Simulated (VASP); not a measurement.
Input:

```yaml
crystal:
  lattice:
    - [0.00000, 3.31607, 3.31607]
    - [3.31607, 0.00000, 3.31607]
    - [3.31607, 3.31607, 0.00000]
  atoms:
    - { symbol: Sn, position: [0.00000, 0.00000, 0.00000] }
    - { symbol: Sn, position: [0.25000, 0.25000, 0.25000] }
```

These are optB88-vdW, VASP's PBE PAW potentials (set 64) (plane waves; VASP) values and carry that method's errors. Settings: 520 eV cut-off, 11×11×11 Γ-centred mesh, tetrahedra with Blöchl corrections, potentials Sn_d. The energy is VASP's total energy, counted from the potential's non-spin-polarised PBE reference atom, so it is not a cohesive energy.

Unless said otherwise, spin-orbit coupling is left out, though it shifts the bands of the heavy elements here.

What does the run give for the energy per atom (σ→0), band gap (on the k-mesh) with the smallest direct gap where there is one?

```
Quantity                                                     Value
------------------------  ----------------------------------------
band gap (on the k-mesh)  none (metal, semimetal or under 0.01 eV)
energy per atom (σ→0)                        -54.6 kJ/mol of atoms
```

The compound is Sn in the diamond structure, grey tin, stable below 13 °C. It was relaxed first, which changed the volume by +7 %.
